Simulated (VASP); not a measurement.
Computed with PBE GGA, VASP's PBE PAW potentials (set 64) (plane waves; VASP).

A VASP calculation is set up with these files.

File POSCAR:
```
SnS2
1
    1.8498950655    -3.2041125291     0.0640822506
    1.8498950655     3.2041125291    -0.0640822506
    0.0000000000    -0.1360828816     6.8041440780
Sn S
1 2
Direct
  0.0000000000   0.0000000000   0.0000000000
  0.3333330000   0.6666670000   0.2173677671
  0.6666670000   0.3333330000   0.7826322329
```

**INCAR**
```
ISMEAR = 0
EDIFF = 1E-7   # SCF stop (eV)
LMAXMIX = 4
ISIF = 2   # forces and stress, cell fixed
SYSTEM = SnS2
PREC = Accurate
LWAVE = .FALSE.
ALGO = Normal   # blocked Davidson
LCHARG = .FALSE.
SIGMA = 0.05
LASPH = .TRUE.   # aspherical one-centre terms
GGA = PE   # PBE
ENCUT = 480
LREAL = .FALSE.
NELM = 100   # most electronic steps
```

### KPOINTS
```
Automatic mesh
0
Gamma
8 8 4
0 0 0
```

POTCAR, in this order: Sn_d S (PBE.64 set). Program: vasp_std.

The run wrote:

OSZICAR:
```
       N       E                     dE             d eps       ncg     rms          rms(c)
DAV:   1     0.196426642699E+03    0.19643E+03   -0.12135E+04  2654   0.162E+03
DAV:   2     0.816590922495E+01   -0.18826E+03   -0.18506E+03  2917   0.379E+02
DAV:   3    -0.130788402057E+02   -0.21245E+02   -0.20644E+02  3474   0.123E+02
DAV:   4    -0.137103236098E+02   -0.63148E+00   -0.63101E+00  3376   0.230E+01
DAV:   5    -0.137291155469E+02   -0.18792E-01   -0.18790E-01  4185   0.382E+00    0.817E+00
DAV:   6    -0.132312993747E+02    0.49782E+00   -0.12490E+00  4049   0.125E+01    0.599E+00
DAV:   7    -0.132086716077E+02    0.22628E-01   -0.30062E-01  3549   0.381E+00    0.192E+00
DAV:   8    -0.132078874892E+02    0.78412E-03   -0.28989E-02  3603   0.182E+00    0.620E-01
DAV:   9    -0.132083648769E+02   -0.47739E-03   -0.25265E-03  3581   0.433E-01    0.143E-01
DAV:  10    -0.132083661786E+02   -0.13017E-05   -0.31980E-04  3970   0.157E-01    0.786E-02
DAV:  11    -0.132084264897E+02   -0.60311E-04   -0.94621E-05  3211   0.647E-02    0.232E-02
DAV:  12    -0.132084257449E+02    0.74480E-06   -0.39529E-06  3912   0.155E-02    0.166E-02
DAV:  13    -0.132084280780E+02   -0.23331E-05   -0.50085E-06  3087   0.168E-02    0.515E-03
DAV:  14    -0.132084280614E+02    0.16546E-07   -0.26135E-07  3835   0.347E-03
   1 F= -.13208428E+02 E0= -.13208428E+02  d E =-.863226E-12
```

**OUTCAR**
```
------------------------ aborting loop because EDIFF is reached ----------------------------------------
  FORCE on cell =-STRESS in cart. coord.  units (eV):
  Direction    XX          YY          ZZ          XY          YZ          ZX
  --------------------------------------------------------------------------------------
  Total        0.0515881      0.0386885      0.0557781      0.0000000      0.7082286      0.0000000
  in kB        1.0251213      0.7687904      1.1083825      0.0000000     14.0734128      0.0000000
  external PRESSURE =       0.9674314 kB  Pullay stress =       0.0000000 kB
  volume of cell :       80.63
      direct lattice vectors                 reciprocal lattice vectors
     1.849895065 -3.204112529  0.064082251     0.270285601 -0.156111895 -0.003122238
     1.849895065  3.204112529 -0.064082251     0.270285601  0.156111895  0.003122238
     0.000000000 -0.136082882  6.804144078     0.000000000  0.002940561  0.147028068
  FREE ENERGIE OF THE ION-ELECTRON SYSTEM (eV)
  ---------------------------------------------------
  free  energy   TOTEN  =       -13.2084280614 eV

  energy  without entropy=      -13.2084280614  energy(sigma->0) =      -13.20842806
```
(Selected blocks of OUTCAR.)

Without a dispersion term in the relaxation, distances and binding between the weakly bound layers, chains or molecules are unreliable, and so is what depends on them.

The compound is SnS2 in the 1T layered structure. This cell was strained or had an atom moved on purpose.
